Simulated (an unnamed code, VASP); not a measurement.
# Mo2C in two plane-wave programs, part 2 of 2

Wanted: the spread between two codes on one cell, functional and k mesh. The cell is taken from a series of runs on this material, whose earlier steps may have relaxed, scaled, displaced or heated it; both programs get it as it stands.

VASP 6.6.1 and the unnamed code.

So far: The starting structure; the unnamed code: zone-centre phonons, PBEsol.

## Step 3: VASP: zone-centre phonons, PBEsol

Level of this step: PBEsol; plane waves and PAW (C, Mo_sv) (VASP).

The same cell, functional, mesh and smearing now go to VASP, with its own data sets.

Lines of VASP's logs that name or quote its potential files are left out.

File INCAR:

```
SYSTEM = Mo2C
PREC = Accurate
ENCUT = 600
EDIFF = 1E-08
NELM = 120
ISMEAR = 1
SIGMA = 0.2
LREAL = .FALSE.
ALGO = Normal
GGA = PS
NBANDS = 22
LASPH = .TRUE.
LORBIT = 11
LWAVE = .FALSE.
LCHARG = .FALSE.
ISIF = 2
IBRION = 8
GGA_COMPAT = .FALSE.
NELMDL = -8
KPAR = 2
```

File POSCAR:

```
Mo2C
1.0
    2.9598989270      0.0000000000      0.0000000000
   -1.4799494635      2.6915150465      0.0000000000
    0.0000000000      0.0000000000     28.6000000000
C Mo
1 2
Direct
    0.0000000000      0.0000000000      0.3496503497
    0.3352248404      0.6704496807      0.3885189632
    0.6647751596      0.3295503193      0.3107817362
```

File KPOINTS:

```
Automatic mesh
0
Gamma
18 18 1
0 0 0
```

Potentials, in the order of the species: C and Mo_sv (PBE family, release 64).

The run is started by

```bash
$ mpirun -np 2 vasp_std
```

Numbers of over 12 decimals in the logs are rounded to 6 here.

What it wrote:

```text
[banner, memory and clock lines left out]
running    2 mpi-ranks, on    1 nodes
 distrk:  each k-point on    1 cores,    2 groups
 distr:  one band on    1 cores,    1 groups

 POSCAR found type information on POSCAR C Mo
 POSCAR found :  2 types and       3 ions
|                                                                             |
|               ----> ADVICE to this user running VASP <----                  |
|                                                                             |
|     You enforced a specific xc type in the INCAR file but a different       |
|     [... a line on the potential file left out ...]
|     I HOPE YOU KNOW WHAT YOU ARE DOING!                                     |
|                                                                             |

 LDA part: xc-table for (Slater+PW92), standard interpolation
 POSCAR, INCAR and KPOINTS ok, starting setup
 FFT: planning ... GRIDC
 FFT: planning ... GRID_SOFT
 FFT: planning ... GRID
 WAVECAR not read
 entering main loop
       N       E                     dE             d eps       ncg     rms          rms(c)
DAV:   1     0.276044490247E+03    0.27604E+03   -0.19061E+04  5468   0.129E+03
DAV:   2    -0.203918162796E+02   -0.29644E+03   -0.28673E+03  5406   0.331E+02
DAV:   3    -0.354242062551E+02   -0.15032E+02   -0.14293E+02  4992   0.668E+01
DAV:   4    -0.359427535433E+02   -0.51855E+00   -0.50429E+00  5224   0.111E+01
DAV:   5    -0.359563453468E+02   -0.13592E-01   -0.13548E-01  5006   0.154E+00
DAV:   6    -0.359569519158E+02   -0.60657E-03   -0.60650E-03  5406   0.265E-01
DAV:   7    -0.359569616993E+02   -0.97835E-05   -0.97831E-05  5092   0.319E-02
DAV:   8    -0.359569618561E+02   -0.15684E-06   -0.15689E-06  5444   0.421E-03    0.369E+01
DAV:   9    -0.307938012641E+02    0.51632E+01   -0.28015E+01  4436   0.340E+01    0.682E+00
DAV:  10    -0.306274289209E+02    0.16637E+00   -0.11430E+00  4694   0.799E+00    0.455E+00
DAV:  11    -0.305838289986E+02    0.43600E-01   -0.19328E-01  4964   0.237E+00    0.494E-01
DAV:  12    -0.305791690467E+02    0.46600E-02   -0.21811E-02  4838   0.756E-01    0.213E-01
DAV:  13    -0.305789952983E+02    0.17375E-03   -0.21099E-03  5044   0.352E-01    0.960E-02
DAV:  14    -0.305793117065E+02   -0.31641E-03   -0.19436E-04  5352   0.673E-02    0.447E-02
[...]
DAV:  21    -0.305806990022E+02   -0.67225E-05   -0.16396E-07  4800   0.121E-03    0.655E-04
DAV:  22    -0.305807181662E+02   -0.19164E-04   -0.95887E-07  4014   0.176E-03    0.529E-04
DAV:  23    -0.305807248279E+02   -0.66617E-05   -0.28259E-07  4056   0.113E-03    0.347E-04
DAV:  24    -0.305807269583E+02   -0.21304E-05   -0.55010E-08  3928   0.585E-04    0.773E-05
DAV:  25    -0.305807276309E+02   -0.67263E-06   -0.15518E-08  3514   0.249E-04    0.312E-05
DAV:  26    -0.305807277976E+02   -0.16667E-06   -0.29525E-09  3264   0.129E-04    0.229E-05
DAV:  27    -0.305807278401E+02   -0.42448E-07   -0.56061E-10  3134   0.838E-05    0.117E-05
DAV:  28    -0.305807278462E+02   -0.61405E-08    0.30242E-10  2992   0.457E-05
   1 F= -.30580728E+02 E0= -.30579591E+02  d E =-.341001E-02
 Linear response reoptimize wavefunctions to high precision
DAV:   1    -0.305807278450E+02    0.11664E-08    0.39535E-10  3034   0.308E-05
DAV:   2    -0.305807278450E+02    0.72760E-11    0.47379E-10  3004   0.106E-05
 Linear response DOF=           6
 Linear response progress:
  Degree of freedom:   1/  6
       N       E                     dE             d eps       ncg     rms          rms(c)
RMM:   1    -0.127247487462E+00   -0.12725E+00    0.19691E-02  8654   0.190E+00
RMM:   2    -0.116608014005E+00    0.10639E-01   -0.13593E-02  6240   0.476E-01    0.316E-01
RMM:   3    -0.116992130339E+00   -0.38412E-03   -0.17668E-03  6245   0.191E-01    0.170E-01
RMM:   4    -0.117914367321E+00   -0.92224E-03   -0.82831E-04  6356   0.138E-01    0.196E-02
RMM:   5    -0.117783040594E+00    0.13133E-03   -0.49532E-05  6574   0.389E-02    0.464E-03
RMM:   6    -0.117783057692E+00   -0.17098E-07   -0.60457E-06  7448   0.986E-03    0.187E-03
RMM:   7    -0.117777359867E+00    0.56978E-05   -0.37746E-07  6389   0.247E-03    0.410E-04
RMM:   8    -0.117782563690E+00   -0.52038E-05   -0.58362E-08  7254   0.990E-04    0.159E-04
RMM:   9    -0.117783118531E+00   -0.55484E-06    0.10362E-09  7214   0.311E-04    0.252E-05
[...]
RMM:  13    -0.117783366958E+00    0.10605E-07    0.10010E-10  6841   0.955E-06    0.463E-07
RMM:  14    -0.117783368323E+00   -0.13652E-08   -0.53495E-09  5504   0.734E-06    0.328E-07
 first order change of Fermi-energy   0.50651E-02
 force on displaced ion       1 direction 1 : -19.510   0.000   0.000
 Linear response progress:
  Degree of freedom:   2/  6
       N       E                     dE             d eps       ncg     rms          rms(c)
RMM:   1    -0.126999898493E+00   -0.12700E+00    0.18307E-02  8611   0.186E+00
RMM:   2    -0.116051371109E+00    0.10949E-01   -0.13776E-02  6216   0.481E-01    0.307E-01
RMM:   3    -0.116479920364E+00   -0.42855E-03   -0.18394E-03  6130   0.195E-01    0.177E-01
RMM:   4    -0.118842851684E+00   -0.23629E-02   -0.26706E-03  6649   0.226E-01    0.247E-01
RMM:   5    -0.117288533339E+00    0.15543E-02   -0.10396E-03  6296   0.155E-01    0.186E-02
RMM:   6    -0.117172950920E+00    0.11558E-03   -0.61910E-05  6719   0.373E-02    0.706E-03
[...]
RMM:  14    -0.140879548120E+00    0.25109E-07    0.47064E-09  6729   0.447E-05    0.113E-05
RMM:  15    -0.140879552771E+00   -0.46509E-08    0.77280E-09  7166   0.208E-05    0.627E-06
 first order change of Fermi-energy   0.19533E-02
 force on displaced ion       1 direction 3 :   0.000   2.354 -16.635
 Linear response progress:
  Degree of freedom:   4/  6
       N       E                     dE             d eps       ncg     rms          rms(c)
RMM:   1    -0.759432905724E+00   -0.75943E+00    0.37877E+00  7400   0.208E+01
RMM:   2    -0.552488509936E+00    0.20694E+00   -0.30703E-01 10416   0.395E+00    0.227E-01
RMM:   3    -0.551386528846E+00    0.11020E-02   -0.11547E-02 14452   0.625E-01    0.134E-01
RMM:   4    -0.549943999567E+00    0.14425E-02   -0.18708E-03 15536   0.230E-01    0.397E-02
RMM:   5    -0.549895509594E+00    0.48490E-04   -0.33683E-04 16031   0.817E-02    0.365E-02
RMM:   6    -0.549889881673E+00    0.56279E-05   -0.15444E-04 14599   0.416E-02    0.830E-03
RMM:   7    -0.549995378988E+00   -0.10550E-03   -0.17437E-04 14799   0.215E-02    0.274E-03
RMM:   8    -0.550054680660E+00   -0.59302E-04   -0.11565E-04 14688   0.990E-03    0.868E-04
RMM:   9    -0.550069622948E+00   -0.14942E-04   -0.69304E-05 16292   0.476E-03    0.220E-04
RMM:  10    -0.550069616328E+00    0.66198E-08   -0.42679E-05 15939   0.257E-03    0.130E-04
RMM:  11    -0.550069962447E+00   -0.34612E-06   -0.26582E-05 16917   0.156E-03    0.619E-05
RMM:  12    -0.550070957227E+00   -0.99478E-06   -0.16876E-05 15491   0.974E-04    0.312E-05
RMM:  13    -0.550071740091E+00   -0.78286E-06   -0.10951E-05 15954   0.641E-04    0.188E-05
RMM:  14    -0.550072245506E+00   -0.50541E-06   -0.69999E-06 15955   0.419E-04    0.118E-05
[...]
RMM:  18    -0.550072647868E+00   -0.11616E-06   -0.12813E-06 15551   0.101E-04    0.949E-06
RMM:  19    -0.550072880988E+00   -0.23312E-06   -0.81754E-07 14956   0.834E-05    0.147E-06
RMM:  20    -0.550072864916E+00    0.16072E-07   -0.51178E-07 16171   0.563E-05    0.228E-06
RMM:  21    -0.550072863215E+00    0.17001E-08   -0.35227E-07 15641   0.434E-05    0.284E-06
RMM:  22    -0.550072899892E+00   -0.36676E-07   -0.24988E-07 15435   0.374E-05    0.138E-06
RMM:  23    -0.550072898806E+00    0.10857E-08   -0.16310E-07 13249   0.312E-05    0.155E-06
RMM:  24    -0.550072927639E+00   -0.28833E-07   -0.11583E-07 15247   0.293E-05    0.223E-07
RMM:  25    -0.550072927204E+00    0.43496E-09   -0.75439E-08 11424   0.256E-05    0.119E-07
 first order change of Fermi-energy  -0.32504E-02
 force on displaced ion       2 direction 1 : -10.899   0.023   0.002
 Linear response progress:
  Degree of freedom:   5/  6
       N       E                     dE             d eps       ncg     rms          rms(c)
RMM:   1    -0.767729524506E+00   -0.76773E+00    0.37289E+00  4093   0.208E+01
RMM:   2    -0.559286599069E+00    0.20844E+00   -0.30793E-01  5813   0.402E+00    0.217E-01
RMM:   3    -0.558441440441E+00    0.84516E-03   -0.10946E-02  8087   0.611E-01    0.130E-01
RMM:   4    -0.557283268942E+00    0.11582E-02   -0.15467E-03  8618   0.218E-01    0.639E-02
RMM:   5    -0.557301533411E+00   -0.18264E-04   -0.62467E-04  7776   0.113E-01    0.802E-02
RMM:   6    -0.557152056579E+00    0.14948E-03   -0.15410E-04  7384   0.625E-02    0.784E-03
RMM:   7    -0.557236010323E+00   -0.83954E-04   -0.32565E-05  8713   0.230E-02    0.293E-03
RMM:   8    -0.557273018065E+00   -0.37008E-04   -0.16612E-06  8311   0.760E-03    0.197E-03
RMM:   9    -0.557314846655E+00   -0.41829E-04   -0.68649E-06  7722   0.469E-03    0.428E-04
RMM:  10    -0.557313516780E+00    0.13299E-05   -0.29398E-06  8829   0.213E-03    0.141E-04
RMM:  11    -0.557312585494E+00    0.93129E-06   -0.19580E-06  9013   0.111E-03    0.694E-05
RMM:  12    -0.557313572776E+00   -0.98728E-06   -0.11934E-06  8604   0.689E-04    0.355E-05
RMM:  13    -0.557314061866E+00   -0.48909E-06   -0.74146E-07  8643   0.429E-04    0.170E-05
RMM:  14    -0.557314357261E+00   -0.29540E-06   -0.30929E-07  9211   0.267E-04    0.103E-05
RMM:  15    -0.557314742544E+00   -0.38528E-06   -0.25634E-07  8380   0.185E-04    0.444E-06
RMM:  16    -0.557314844694E+00   -0.10215E-06   -0.15310E-07  9273   0.119E-04    0.206E-06
RMM:  17    -0.557314851374E+00   -0.66803E-08   -0.73530E-08  8914   0.780E-05    0.210E-06
 first order change of Fermi-energy   0.33748E-01
 force on displaced ion       2 direction 2 :  -0.000  -8.135   0.579
 Linear response progress:
  Degree of freedom:   6/  6
       N       E                     dE             d eps       ncg     rms          rms(c)
RMM:   1    -0.992662389919E+00   -0.99266E+00    0.38862E+00  4132   0.211E+01
RMM:   2    -0.781675191613E+00    0.21099E+00   -0.32831E-01  5766   0.411E+00    0.560E-01
RMM:   3    -0.782258663881E+00   -0.58347E-03   -0.73855E-03  7458   0.589E-01    0.347E-01
RMM:   4    -0.788971879953E+00   -0.67132E-02   -0.12332E-02  7614   0.496E-01    0.588E-01
RMM:   5    -0.780659346541E+00    0.83125E-02   -0.37240E-03  6294   0.295E-01    0.488E-02
RMM:   6    -0.780720364138E+00   -0.61018E-04   -0.38615E-04  7707   0.860E-02    0.228E-02
RMM:   7    -0.780777700936E+00   -0.57337E-04   -0.72622E-05  8060   0.305E-02    0.584E-03
RMM:   8    -0.780825738631E+00   -0.48038E-04   -0.10561E-05  8296   0.131E-02    0.263E-03
RMM:   9    -0.780841891757E+00   -0.16153E-04   -0.16444E-06  8352   0.594E-03    0.930E-04
RMM:  10    -0.780841427591E+00    0.46417E-06   -0.18951E-06  9085   0.276E-03    0.453E-04
RMM:  11    -0.780840471012E+00    0.95658E-06   -0.30672E-07  8023   0.130E-03    0.140E-04
RMM:  12    -0.780842500023E+00   -0.20290E-05   -0.81381E-07  8046   0.818E-04    0.126E-04
RMM:  13    -0.780842847172E+00   -0.34715E-06   -0.46913E-07  8457   0.490E-04    0.544E-05
RMM:  14    -0.780843851097E+00   -0.10039E-05   -0.48004E-07  8144   0.363E-04    0.444E-05
RMM:  15    -0.780844708056E+00   -0.85696E-06   -0.25507E-07  8180   0.244E-04    0.176E-05
RMM:  16    -0.780844632773E+00    0.75283E-07   -0.18599E-07  8309   0.147E-04    0.105E-05
RMM:  17    -0.780844648271E+00   -0.15498E-07   -0.13532E-07  8628   0.881E-05    0.582E-06
RMM:  18    -0.780844696026E+00   -0.47755E-07   -0.10420E-07  8277   0.735E-05    0.390E-06
RMM:  19    -0.780844691072E+00    0.49538E-08   -0.54578E-08  8399   0.514E-05    0.251E-06
 first order change of Fermi-energy  -0.60635E+00
 force on displaced ion       2 direction 3 :  -0.000   0.597 -15.449
 Linear response finished
```

From OUTCAR (step 3):

```text
ion  position               nearest neighbor table
   1  0.000  0.000  0.350-   3 2.05   2 2.05   3 2.05   2 2.05   3 2.12   2 2.12
   2  0.335  0.670  0.389-   1 2.05   1 2.05   1 2.12   3 2.82   3 2.82   3 2.84
   3  0.665  0.330  0.311-   1 2.05   1 2.05   1 2.12   2 2.82   2 2.82   2 2.84

  LATTYP: Found a base centered orthorhombic cell.
 ALAT       =     2.9598989270
 B/A-ratio  =     1.8186533479
 C/A-ratio  =     9.6624921004

 Subroutine GETGRP returns: Found  4 space group operations
 (whereof  2 operations were pure point group operations)

The static configuration has the point symmetry C_1h.
 The point group associated with its full space group is C_2h.

 Found     91 irreducible k-points:

   k-points           NKPTS =     91   k-points in BZ     NKDIM =     91   number of bands    NBANDS=     22

   dimension x,y,z NGX =    24 NGY =   28 NGZ =  240
   dimension x,y,z NGXF=    48 NGYF=   56 NGZF=  480

   ENCUT  =  600.0 eV  44.10 Ry    6.64 a.u.   5.91  6.13 57.12*2*pi/ulx,y,z

   NELECT =      32.0000    total number of electrons

 k-points in reciprocal lattice and weights: Automatic mesh
   0.00000000  0.00000000  0.00000000       0.003
   0.05555556  0.00000000  0.00000000       0.012
   0.11111111  0.00000000  0.00000000       0.012
   0.16666667  0.00000000  0.00000000       0.012
   0.22222222  0.00000000  0.00000000       0.012
   0.27777778  0.00000000  0.00000000       0.012
   0.33333333  0.00000000  0.00000000       0.012
   0.38888889  0.00000000  0.00000000       0.012
   0.44444444  0.00000000  0.00000000       0.012
[...]
0.11111111  0.44444444  0.00000000       0.006
   0.00000000  0.50000000  0.00000000       0.003

 average (electrostatic) potential at core
       1 -57.8182       2 -83.8094       3 -83.8094

  Total        0.2978044     -2.9250912      0.0404450      0.0000000      0.0051356      0.0000000
  in kB        2.0941217    -20.5688620      0.2844040      0.0000000      0.0361127      0.0000000
  external PRESSURE =      -6.0634454 kB  Pullay stress =       0.0000000 kB

  energy-cutoff  :      600.00
  volume of cell :      227.85
      direct lattice vectors                 reciprocal lattice vectors
     2.959898927  0.000000000  0.000000000     0.337849374  0.185768978  0.000000000
    -1.479949463  2.691515047  0.000000000     0.000000000  0.371537956  0.000000000
     0.000000000  0.000000000 28.600000000     0.000000000  0.000000000  0.034965035

 POSITION                                       TOTAL-FORCE (eV/Angst)
 -----------------------------------------------------------------------------------
      0.00000      0.00000     10.00000         0.000000      0.000000      0.000000
      0.00000      1.80453     11.11164         0.000000      0.002548      0.038695
      1.47995      0.88699      8.88836        -0.000000     -0.002548     -0.038695
 -----------------------------------------------------------------------------------
    total drift:                               -0.000003      0.000001      0.000006

 Eigenvectors and eigenvalues of the dynamical matrix
 ----------------------------------------------------

   1 f  =   20.538429 THz   129.046758 2PiTHz  685.088264 cm-1    84.940081 meV
             X         Y         Z           dx          dy          dz
      0.000000  0.000000 10.000000     0.970102   -0.000000    0.000000
      0.000000  1.804525 11.111642    -0.171615    0.000000   -0.000000
      1.479949  0.886990  8.888358    -0.171615    0.000000   -0.000000

   2 f  =   19.823940 THz   124.557490 2PiTHz  661.255468 cm-1    81.985192 meV
             X         Y         Z           dx          dy          dz
      0.000000  0.000000 10.000000    -0.000000   -0.531532    0.811537
      0.000000  1.804525 11.111642     0.000000    0.093940   -0.143582
      1.479949  0.886990  8.888358    -0.000000    0.093940   -0.143582

   3 f  =   16.791429 THz   105.503661 2PiTHz  560.101790 cm-1    69.443740 meV
             X         Y         Z           dx          dy          dz
      0.000000  0.000000 10.000000    -0.000000   -0.811542   -0.531538
      0.000000  1.804525 11.111642     0.000000    0.143567    0.093925
      1.479949  0.886990  8.888358    -0.000000    0.143567    0.093925

   4 f  =    7.584960 THz    47.657708 2PiTHz  253.007024 cm-1    31.368859 meV
             X         Y         Z           dx          dy          dz
      0.000000  0.000000 10.000000    -0.000000   -0.000000    0.000000
      0.000000  1.804525 11.111642     0.000000    0.000028    0.707107
      1.479949  0.886990  8.888358    -0.000000   -0.000028   -0.707107

   5 f  =    5.539148 THz    34.803491 2PiTHz  184.766077 cm-1    22.908064 meV
             X         Y         Z           dx          dy          dz
      0.000000  0.000000 10.000000     0.000000    0.000000    0.000000
      0.000000  1.804525 11.111642     0.707107    0.000000   -0.000000
      1.479949  0.886990  8.888358    -0.707107   -0.000000    0.000000

   6 f  =    4.784046 THz    30.059045 2PiTHz  159.578584 cm-1    19.785214 meV
             X         Y         Z           dx          dy          dz
      0.000000  0.000000 10.000000     0.000000    0.000000    0.000000
      0.000000  1.804525 11.111642     0.000000   -0.707107    0.000028
      1.479949  0.886990  8.888358    -0.000000    0.707107   -0.000028

   7 f/i=    0.000255 THz     0.001603 2PiTHz    0.008512 cm-1     0.001055 meV
             X         Y         Z           dx          dy          dz
      0.000000  0.000000 10.000000     0.242700    0.000000   -0.000000
      0.000000  1.804525 11.111642     0.685965    0.000000   -0.000000
      1.479949  0.886990  8.888358     0.685965    0.000000   -0.000000

   8 f/i=    0.002364 THz     0.014853 2PiTHz    0.078850 cm-1     0.009776 meV
             X         Y         Z           dx          dy          dz
      0.000000  0.000000 10.000000    -0.000000    0.173735   -0.169404
      0.000000  1.804525 11.111642    -0.000000    0.490901   -0.479141
      1.479949  0.886990  8.888358    -0.000000    0.490901   -0.479141

   9 f/i=    0.002776 THz     0.017442 2PiTHz    0.092595 cm-1     0.011480 meV
             X         Y         Z           dx          dy          dz
      0.000000  0.000000 10.000000    -0.000000   -0.169378   -0.173717
      0.000000  1.804525 11.111642    -0.000000   -0.479145   -0.490904
      1.479949  0.886990  8.888358    -0.000000   -0.479145   -0.490904

 ELASTIC MODULI CONTR FROM IONIC RELAXATION (kBar)
 Direction    XX          YY          ZZ          XY          YZ          ZX
 --------------------------------------------------------------------------------
 XX        -271.5684   -293.2894   -326.3807     -0.0000      1.6872     -0.0000
 YY        -293.2894   -335.8476   -351.3774     -0.0000     43.4791     -0.0000
 ZZ        -326.3807   -351.3774   -392.3203     -0.0000     -0.3895     -0.0000
 XY          -0.0000     -0.0000     -0.0000     -1.8189     -0.0000    -18.7086
 YZ           1.6872     43.4791     -0.3895     -0.0000    -90.8650     -0.0000
 ZX          -0.0000     -0.0000     -0.0000    -18.7086     -0.0000   -192.4288
 --------------------------------------------------------------------------------
```

## Step 4: Differences

Known differences besides the potentials themselves: the unnamed code cuts the interaction across the vacuum, VASP repeats the sheet without a dipole correction; the cutoff is 420 eV in the unnamed code and 600 eV in VASP; the unnamed code makes its cores anew for this functional, VASP keeps those of its PBE data sets. Total energies have different zeros and are not compared.

The two programs side by side:

```tsv
quantity	unnamed code	VASP	difference
optical mode 1 (cm⁻¹)	159.1	159.6	-0.27 %
optical mode 2 (cm⁻¹)	184.3	184.8	-0.27 %
optical mode 3 (cm⁻¹)	251.9	253.0	-0.45 %
optical mode 4 (cm⁻¹)	559.7	560.1	-0.06 %
optical mode 5 (cm⁻¹)	660.4	661.3	-0.12 %
optical mode 6 (cm⁻¹)	684.3	685.1	-0.11 %
```

Modes are paired by rising frequency, not by their patterns, so a pair may set unlike modes beside each other; they are those without the splitting of longitudinal modes. Where the cell holds vacuum, a pressure given here is an average over it and none of the material.

## Step 5: Summary of results

| Item | Value |
| --- | --- |
| r.m.s. difference of the optical zone-centre modes, each program's sorted by frequency (zone-centre phonons, PBEsol) | 0.72 cm⁻¹ |

The r.m.s. difference of the optical zone-centre modes, each program's sorted by frequency is 0.72 cm⁻¹ (zone-centre phonons, PBEsol). Such differences can come from data sets, numerical settings and the points named under the comparisons, not from the functional's error against experiment.

[Lines on the potential files, build, host, timing and source positions are cut from VASP's logs without a mark.]

[Logs are printed without paths, hosts, clocks, repeated set-up lines and the standing remarks that a program may print on its own settings, such as how far it seeks lower states.]

[Hosts, paths, dates, database ids (printed as entryN), source tags and the programs' standing remarks are cut or masked in the printed files.]

[VASP runs that did not converge can be left out without a line of their own.]
